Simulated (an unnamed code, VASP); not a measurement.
# Ti9Al44O84 (glassy 29TiO2-71Al2O3 (mol %)) in two plane-wave programs, part 2 of 2

Wanted: the spread between two codes on one cell, functional and k mesh. Of the first pair: The structure shown is the start of the unnamed-code relaxation below; VASP solves that cell, so the two are compared at the walk's first step.

VASP 6.6.1 and the unnamed code.

So far. Step 3 (VASP: single point, PBE, start cell, pair 1): The run ends at a pressure of 12.51 GPa, with forces up to 1.2 eV/Å.

## (4) Differences

Known differences besides the potentials themselves: fixed occupations in the unnamed code, narrow Gaussian smearing in VASP; the cutoff is 420 eV in the unnamed code and 520 eV in VASP (PREC = Accurate, projectors in real space). Total energies have different zeros and are not compared.

Forces on 8 of the 137 atoms, those with the largest forces and the largest differences (eV/Å; atoms numbered as in POSCAR):

| atom | unnamed code x, y, z | VASP x, y, z |
| --- | --- | --- |
| Ti3 | 0.255, 0.223, -0.719 | 0.292, 0.277, -0.826 |
| Ti7 | -0.091, -0.133, 0.625 | -0.105, -0.163, 0.746 |
| O69 | -0.217, -0.442, -0.899 | -0.219, -0.443, -1.051 |
| O77 | 0.113, 0.315, 0.679 | 0.135, 0.299, 0.790 |
| O89 | -0.003, -0.800, 0.522 | -0.028, -0.882, 0.626 |
| O124 | -0.772, -0.046, 0.185 | -0.879, 0.010, 0.216 |
| O136 | 0.421, 0.148, 0.656 | 0.414, 0.138, 0.742 |
| O137 | 0.763, -0.125, -0.352 | 0.786, -0.111, -0.378 |

The forces differ by 26 meV/Å r.m.s., which is 10.2 % of the r.m.s. force of 0.259 eV/Å (both taken over all components).

## (5) the unnamed code: relaxation, PBE

This run makes the geometry at which the two programs are then compared.

The structure compared here is the end of the unnamed-code relaxation.

This is the run of step 2 again, met here at its other cell.

## (6) VASP: single point, PBE, relaxed atoms in a fixed cell, pair 2

The same cell, functional and mesh now go to VASP, with its own data sets.

File INCAR:

```
SYSTEM = Ti9Al44O84
PREC = Accurate
ENCUT = 600
EDIFF = 1E-06
NELM = 120
ISMEAR = 0
SIGMA = 0.01
LREAL = Auto
ALGO = Normal
GGA = PE
NBANDS = 467
LASPH = .TRUE.
LORBIT = 11
LWAVE = .FALSE.
LCHARG = .FALSE.
ISIF = 2
GGA_COMPAT = .FALSE.
EFERMI = MIDGAP
```

File POSCAR:

```
Ti9Al44O84
1.0
   11.5576900000      0.0405200000      0.0560100000
    0.0405200000     11.3690400000      0.2000500000
    0.0560100000      0.2000500000     11.2659000000
Ti Al O
9 44 84
Direct
    0.3665300000      0.7416400000      0.8340200000
    0.0660900000      0.9036500000      0.3691600000
    0.4039300000      0.2137600000      0.4005200000
    0.7995300000      0.5707500000      0.2049000000
    0.0203800000      0.4984200000      0.6433300000
    0.0141300000      0.8132800000      0.8938800000
    0.5911800000      0.2601300000      0.9789500000
    0.4170800000      0.7788500000      0.3600300000
    0.3654500000      0.3730900000      0.6677400000
    0.3439000000      0.9745000000      0.9858600000
    0.8570400000      0.2968700000      0.2939500000
    0.0133500000      0.4710900000      0.1162800000
    0.8514600000      0.2625900000      0.0339200000
    0.7070800000      0.8336500000      0.2772100000
    0.3980800000      0.9937600000      0.2160800000
    0.1106100000      0.2827900000      0.7457400000
    0.0662200000      0.7260400000      0.1499200000
    0.1232200000      0.2991100000      0.0134000000
    0.8066300000      0.6938700000      0.7318800000
    0.5881800000      0.8955800000      0.7374700000
    0.3631700000      0.2800300000      0.1525200000
    0.2553000000      0.5264100000      0.2025600000
    0.8353600000      0.9000900000      0.5191200000
    0.7641200000      0.0552200000      0.6649100000
    0.0501900000      0.7797300000      0.6326500000
    0.6965300000      0.1132300000      0.1706300000
    0.3448400000      0.2227800000      0.8674600000
    0.4005000000      0.4665000000      0.9546700000
    0.9755700000      0.1250300000      0.3991200000
    0.5336000000      0.6215600000      0.2138600000
[... 101 atom lines left out ...]
    0.9758200000      0.3472900000      0.0296000000
    0.7064600000      0.3466900000      0.3413300000
    0.7437100000      0.8074400000      0.4286900000
    0.7286800000      0.3492000000      0.0108700000
    0.7744800000      0.5711000000      0.3608000000
    0.8956500000      0.7762300000      0.6122500000
```

File KPOINTS:

```
Automatic mesh
0
Gamma
1 1 1
0 0 0
```

Potentials, in the order of the species: Ti_sv, Al and O (PBE family, release 64).

Started as:

```
export OMP_NUM_THREADS=3
mpirun -np 1 vasp_gam
```

Numbers of over 12 decimals in the logs are rounded to 6 here.

Log:

```text
[... set-up lines as in an earlier step ...]
 entering main loop
       N       E                     dE             d eps       ncg     rms          rms(c)
DAV:   1     0.976825101382E+04    0.97683E+04   -0.46087E+05   934   0.189E+03
DAV:   2     0.246950282408E+03   -0.95213E+04   -0.89256E+04  1070   0.485E+02
DAV:   3    -0.114234411393E+04   -0.13893E+04   -0.13639E+04  1049   0.195E+02
DAV:   4    -0.123151979036E+04   -0.89176E+02   -0.88704E+02  1276   0.504E+01
[...]
DAV:  18    -0.104249551911E+04   -0.70934E-05   -0.60473E-05  1228   0.185E-02    0.162E-02
DAV:  19    -0.104249551954E+04   -0.43261E-06   -0.22689E-05  1308   0.115E-02    0.801E-03
DAV:  20    -0.104249551950E+04    0.34870E-07   -0.55164E-06   972   0.610E-03
   1 F= -.10424955E+04 E0= -.10424955E+04  d E =0.000000E+00
```

From OUTCAR (step 6):

```text
  Total       53.9819932     70.3153473     58.9003412     -3.3999302     -8.7673484     -2.8976706
  in kB       58.4453708     76.1292109     63.7703811     -3.6810456     -9.4922565     -3.1372579
  external PRESSURE =      66.1149876 kB  Pullay stress =       0.0000000 kB

  FREE ENERGIE OF THE ION-ELECTRON SYSTEM (eV)
  ---------------------------------------------------
  free  energy   TOTEN  =     -1042.4955195042 eV

  energy  without entropy=    -1042.4955195042  energy(sigma->0) =    -1042.49551950

[... 1 part as in an earlier step ...]

[... 2 further parts left out ...]
[key lines of the parts left out:]
E-fermi :   5.5382
```

The run ends at a pressure of 6.61 GPa, with forces up to 0.15 eV/Å.

## (7) Side by side

What differs besides the data sets and the points named for the pairs above, as far as they apply: the cutoff is 420 eV in the unnamed code and 600 eV in VASP (PREC = Accurate, projectors in real space). Total energies have different zeros and are not compared.

Both answers:

| quantity | unnamed code | VASP | difference |
| --- | --- | --- | --- |
| pressure (GPa) | 6.76 | 6.61 | +0.15 |
| gap on the k mesh (eV) | 2.604 | 2.579 | +0.025 |

Forces on 7 of the 137 atoms, those with the largest forces and the largest differences (eV/Å; atoms numbered as in POSCAR):

| atom | unnamed code x, y, z | VASP x, y, z |
| --- | --- | --- |
| Ti1 | 0.016, 0.007, 0.003 | 0.068, 0.003, 0.106 |
| Ti7 | 0.002, -0.006, 0.011 | -0.012, -0.015, 0.122 |
| O69 | 0.000, 0.002, -0.013 | -0.004, -0.018, -0.145 |
| O85 | 0.004, -0.005, 0.024 | -0.071, 0.032, -0.088 |
| O124 | 0.013, -0.015, -0.011 | -0.082, 0.050, 0.033 |
| O126 | -0.006, -0.016, -0.005 | -0.011, -0.100, -0.055 |
| O136 | -0.002, -0.006, 0.007 | -0.022, -0.013, 0.106 |

The forces differ by 24 meV/Å r.m.s., where the r.m.s. force is 0.008 eV/Å in the unnamed code and 0.025 eV/Å in VASP: the atoms lie near their places of rest in the unnamed code, so a percentage would say little (all taken over all components). A gap on the mesh is an upper bound, since the band edges may lie between its points.

## (8) Outcome

```json
{
 "r.m.s. force difference (single point, PBE, start cell, pair 1)": "10 % of the r.m.s. force",
 "r.m.s. force difference (single point, PBE, relaxed atoms in a fixed cell, pair 2)": "24 meV/Å"
}
```

In words: The r.m.s. force difference is 10 % of the r.m.s. force (single point, PBE, start cell, pair 1), beyond the 3 % picked in this series as the mark of a large difference. What causes the difference of the single point, PBE, start cell, pair 1 pair stays open here. What causes the difference of the single point, PBE, relaxed atoms in a fixed cell, pair 2 pair stays open here. How closely two codes agree says nothing of how well the functional describes the real material.

[Lines on the potential files, build, host, timing and source positions are cut from VASP's logs without a mark.]

[Logs are printed without paths, hosts, clocks, repeated set-up lines and the standing remarks that a program may print on its own settings, such as how far it seeks lower states.]

[Hosts, paths, dates, database ids (printed as entryN), source tags and the programs' standing remarks are cut or masked in the printed files.]

[VASP runs that did not converge can be left out without a line of their own.]
